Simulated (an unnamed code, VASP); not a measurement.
# Zr23Si7O60 (undercooled, nearly rigid 77ZrO2-23SiO2 (mol %) at 1800 K): VASP beside the unnamed code, part 2 of 2

Wanted: the spread between two codes on one cell, functional and k mesh. The cell is taken from a series of runs on this material, whose earlier steps may have relaxed, scaled, displaced or heated it; both programs get it as it stands.

VASP 6.6.1 and the unnamed code.

So far: The starting structure; the unnamed code: single point, PBE.

**3. VASP: single point, PBE**

Level of this step: PBE, spin-polarised from a ferromagnetic start; plane waves and PAW (Zr_sv, Si, O) (VASP).

The same cell, functional, mesh and smearing now go to VASP, with its own data sets.

Lines of VASP's logs that name or quote its potential files are left out.

File INCAR:

```
SYSTEM = Zr23Si7O60
PREC = Accurate
ENCUT = 600
EDIFF = 1E-06
NELM = 200
ISMEAR = -1
SIGMA = 0.01
LREAL = Auto
ALGO = Normal
GGA = PE
NELECT = 665
NBANDS = 400
ISPIN = 2
MAGMOM = 0 0.01 0 0 0 0 0 0 0 0.01 0 0 0 0 0 0 0 0 0.11 0 0 0.19 0 0 0 0 0 0 0 0 0 0 -0 0.01 0 0 0 0 -0 0.01 0 0 0 0 0 0.01 -0 0 0 -0 0 0 0 -0 0 0 0 -0 -0 0 0 -0 0 0 0 -0 0 0 -0 -0 0 0 0 -0 0 0 0 0 0 0.01 0 -0 -0 -0 -0 0 0 -0 -0 -0
LASPH = .TRUE.
LMAXMIX = 4
LORBIT = 11
LWAVE = .FALSE.
LCHARG = .FALSE.
ISIF = 2
GGA_COMPAT = .FALSE.
NCORE = 2
```

File POSCAR:

```
Zr23Si7O60
1.0
   10.7160000000      0.0000000000      0.0000000000
    0.0000000000     10.7160000000      0.0000000000
    0.0000000000      0.0000000000     10.7160000000
Zr Si O
23 7 60
Direct
    0.1794300000      0.8236700000      0.3157000000
    0.9970000000      0.3334400000      0.4234000000
    0.3020900000      0.6595800000      0.6237600000
    0.4710500000      0.8013800000      0.3993100000
    0.1154200000      0.1211000000      0.2175900000
    0.6923600000      0.7187100000      0.6316500000
    0.4649700000      0.7517900000      0.8506100000
    0.9988400000      0.4801900000      0.7257700000
    0.9776700000      0.8169200000      0.7188600000
    0.9776600000      0.8849100000      0.0421500000
    0.7102300000      0.9424300000      0.8520400000
    0.3917300000      0.5635200000      0.1696200000
    0.4345800000      0.0013000000      0.1125400000
    0.4356700000      0.1059900000      0.5930300000
    0.8261900000      0.1643200000      0.6711200000
    0.2292400000      0.0017300000      0.8191900000
    0.8531000000      0.7375000000      0.3769600000
    0.5193800000      0.2382500000      0.8674200000
    0.0835700000      0.5610700000      0.1510300000
    0.6380200000      0.7550800000      0.1150500000
    0.0161700000      0.2738000000      0.9548800000
    0.8227400000      0.4836300000      0.1366400000
    0.6925300000      0.0026100000      0.3764100000
    0.4498600000      0.3779500000      0.5435600000
    0.2779300000      0.4675400000      0.8917500000
    0.1154000000      0.0556900000      0.5410100000
    0.6970100000      0.5224900000      0.8520800000
    0.7187100000      0.4449800000      0.4353500000
    0.3262400000      0.2673900000      0.3110600000
    0.8452200000      0.1702400000      0.1701700000
    0.8028400000      0.7820300000      0.7906800000
    0.0029800000      0.1592100000      0.5499200000
    0.0569100000      0.4396700000      0.5605600000
    0.8369600000      0.2899900000      0.0766600000
    0.6780300000      0.1289800000      0.7993500000
    0.9211500000      0.2997100000      0.7793200000
    0.3512000000      0.8730500000      0.2541800000
    0.5524900000      0.8787600000      0.9715800000
    0.4824800000      0.6968800000      0.5727000000
    0.9815400000      0.4520900000      0.2785100000
    0.4847200000      0.2833100000      0.6593500000
    0.3303400000      0.1356700000      0.2316600000
    0.6624500000      0.8150200000      0.4551800000
    0.4081700000      0.2589700000      0.4450500000
    0.0674300000      0.8850200000      0.8813200000
    0.0179600000      0.7128200000      0.0753400000
    0.3210900000      0.8167000000      0.7492900000
    0.8503500000      0.9170200000      0.3298200000
    0.0823400000      0.6559200000      0.7050100000
    0.5889800000      0.8597900000      0.7311300000
    0.4823700000      0.6605100000      0.0277700000
    0.1438900000      0.4144200000      0.8360800000
    0.7244500000      0.5763300000      0.9940100000
    0.9414700000      0.0855700000      0.0786800000
    0.2486300000      0.5225100000      0.0333800000
    0.8722000000      0.0040300000      0.7463400000
    0.5159300000      0.1431100000      0.0263300000
    0.5831500000      0.9035000000      0.2248400000
    0.3409200000      0.4789500000      0.5630900000
    0.7592700000      0.5862700000      0.4803500000
    0.3773900000      0.3550200000      0.9030200000
    0.8143400000      0.5377300000      0.7517100000
    0.0300900000      0.7073100000      0.3326300000
    0.1357800000      0.2543200000      0.0954200000
    0.3787000000      0.3902800000      0.2423000000
    0.1136000000      0.9366600000      0.1688300000
    0.1777000000      0.2688500000      0.3536400000
    0.2444500000      0.6420700000      0.2423000000
    0.7133200000      0.1046600000      0.5308600000
    0.5177500000      0.6645000000      0.2693400000
    0.2777200000      0.7727100000      0.4724600000
    0.1311300000      0.0027800000      0.3985500000
    0.3344200000      0.5853500000      0.8093300000
    0.8180300000      0.3447500000      0.4996400000
    0.7169200000      0.1221000000      0.2289700000
    0.7851600000      0.8752800000      0.0239200000
    0.9459300000      0.1899300000      0.2879700000
    0.7755700000      0.6704000000      0.2130600000
    0.6436700000      0.3824200000      0.8646200000
    0.7172300000      0.4245600000      0.2857100000
    0.0995400000      0.9405700000      0.6400600000
    0.8736600000      0.7760000000      0.5661900000
    0.5778500000      0.4338200000      0.4914000000
    0.4916900000      0.9887800000      0.4576800000
    0.3092500000      0.9610400000      0.9853900000
    0.9835600000      0.4612500000      0.0150800000
    0.2514800000      0.1054900000      0.5931200000
    0.5960400000      0.6193400000      0.7838500000
    0.4132700000      0.0813500000      0.7774300000
    0.1261800000      0.1414500000      0.8638400000
```

File KPOINTS:

```
Automatic mesh
0
Gamma
1 1 1
0 0 0
```

The projector-augmented-wave data sets are Zr_sv, Si and O (PBE family, release 64).

Command:

```sh
$ mpirun -np 8 vasp_gam
```

Numbers of over 12 decimals in the logs are rounded to 6 here.

The log of the run:

```text
[banner, memory and clock lines left out]
running    8 mpi-ranks, on    1 nodes
[...]
LDA part: xc-table for (Slater+PW92), standard interpolation
 POSCAR, INCAR and KPOINTS ok, starting setup
[...]
entering main loop
       N       E                     dE             d eps       ncg     rms          rms(c)
DAV:   1     0.931056721542E+04    0.93106E+04   -0.44663E+05  1600   0.194E+03
DAV:   2     0.116148563689E+02   -0.92990E+04   -0.89496E+04  1920   0.529E+02
DAV:   3    -0.908521256634E+03   -0.92014E+03   -0.91496E+03  1912   0.166E+02
DAV:   4    -0.966467848708E+03   -0.57947E+02   -0.57845E+02  2808   0.352E+01
DAV:   5    -0.972544047753E+03   -0.60762E+01   -0.60745E+01  2344   0.741E+00BRMIX: very serious problems
 the old and the new charge density differ
 old charge density:   664.00000 new  665.00000
    0.134E+02
DAV:   6    -0.805845201699E+03    0.16670E+03   -0.90205E+02  1920   0.525E+01    0.551E+01
DAV:   7    -0.806911406446E+03   -0.10662E+01   -0.68951E+01  2112   0.139E+01    0.298E+01
DAV:   8    -0.807233755789E+03   -0.32235E+00   -0.90675E+00  2176   0.517E+00    0.440E+00
DAV:   9    -0.807241295585E+03   -0.75398E-02   -0.16428E+00  2232   0.248E+00    0.297E+00
[...]
DAV:  17    -0.807275300360E+03   -0.47198E-05   -0.12274E-05  1664   0.718E-03    0.767E-03
DAV:  18    -0.807275302042E+03   -0.16817E-05   -0.63277E-06  1584   0.636E-03    0.361E-03
DAV:  19    -0.807275302772E+03   -0.73061E-06   -0.33679E-06  1536   0.356E-03
   1 F= -.80727530E+03 E0= -.80727530E+03  d E =-.209849E-10  mag=     1.0000
```

From OUTCAR (step 3):

```text
  FREE ENERGIE OF THE ION-ELECTRON SYSTEM (eV)
  ---------------------------------------------------
  free  energy   TOTEN  =      -807.2753027722 eV

  energy  without entropy=     -807.2753027722  energy(sigma->0) =     -807.27530277

 magnetization (x)
# of ion       s       p       d       tot
------------------------------------------
    1        0.000   0.000   0.003   0.003
    2        0.001   0.000   0.026   0.027
    3        0.000   0.000   0.000   0.000
    4        0.000   0.000   0.001   0.001
    5       -0.000   0.000   0.000   0.000
    6        0.000   0.000   0.001   0.001
    7        0.000  -0.000   0.001   0.001
    8       -0.000   0.000   0.000   0.000
    9        0.000   0.000   0.001   0.001
   10        0.000   0.000   0.028   0.029
   11        0.000   0.000   0.001   0.001
   12        0.000   0.000   0.003   0.004
   13        0.000   0.000   0.001   0.001
[...]
--------------------------------------------------
tot          0.027   0.048   0.674   0.748

[... 1 further part left out ...]
```

The run ends at a pressure of 0.66 GPa, with forces up to 0.11 eV/Å.

**4. Side by side**

Known differences besides the potentials themselves: VASP starts from the moments at which the unnamed code ended; the cutoff is 420 eV in the unnamed code and 600 eV in VASP (PREC = Accurate, projectors in real space); site moments are counted in spheres of each program's own size. Total energies have different zeros and are not compared.

The two programs side by side:

```
              quantity  unnamed  VASP  difference
gap on the k mesh (eV)   0.533  0.533       0.000
     total moment (μB)    1.00   1.00        0.00
   moment on Zr22 (μB)    0.19   0.37       -0.18
   moment on Zr19 (μB)    0.11   0.25       -0.14
```

Forces on 8 of the 90 atoms, those with the largest forces and the largest differences (eV/Å; atoms numbered as in POSCAR):

```
atom        unnamed x, y, z           VASP x, y, z
 Zr3  -0.036, -0.021, 0.027  -0.088, -0.043, 0.047
 Zr5  -0.002, -0.013, 0.005   0.019, -0.057, 0.053
 Zr8  -0.013, -0.014, 0.009  -0.038, -0.002, 0.065
Zr10  -0.001, 0.016, -0.011   -0.028, 0.071, 0.008
Zr13  0.003, -0.005, -0.003   0.018, -0.025, 0.063
Zr15    0.004, 0.004, 0.001   0.015, 0.084, -0.022
Zr16  0.008, -0.004, -0.018  0.040, -0.073, -0.071
 O90   -0.004, 0.005, 0.007   -0.042, 0.059, 0.022
```

The forces differ by 23 meV/Å r.m.s., which is 86.2 % of the r.m.s. force of 0.027 eV/Å (both taken over all components). A gap on the mesh is an upper bound, since the band edges may lie between its points. The cell carries a charge of -1 e against a uniform background, so its pressure also hangs on how the neutralising background is counted, and in a defect's cell a gap may be the spacing between its levels. The total moments and the pattern agree; the site moments differ because the programs count them in spheres of different size.

**5. Results**

| Item | Value |
| --- | --- |
| r.m.s. force difference (single point, PBE) | 23 meV/Å |

What this shows: The r.m.s. force difference is 23 meV/Å (single point, PBE), beyond the 12 meV/Å picked in this series as the mark of a large difference. What causes the difference of the single point, PBE pair stays open here. How closely two codes agree says nothing of how well the functional describes the real material.

[Lines on the potential files, build, host, timing and source positions are cut from VASP's logs without a mark.]

[Logs are printed without paths, hosts, clocks, repeated set-up lines and the standing remarks that a program may print on its own settings, such as how far it seeks lower states.]

[Hosts, paths, dates, database ids (printed as entryN), source tags and the programs' standing remarks are cut or masked in the printed files.]

[VASP runs that did not converge can be left out without a line of their own.]
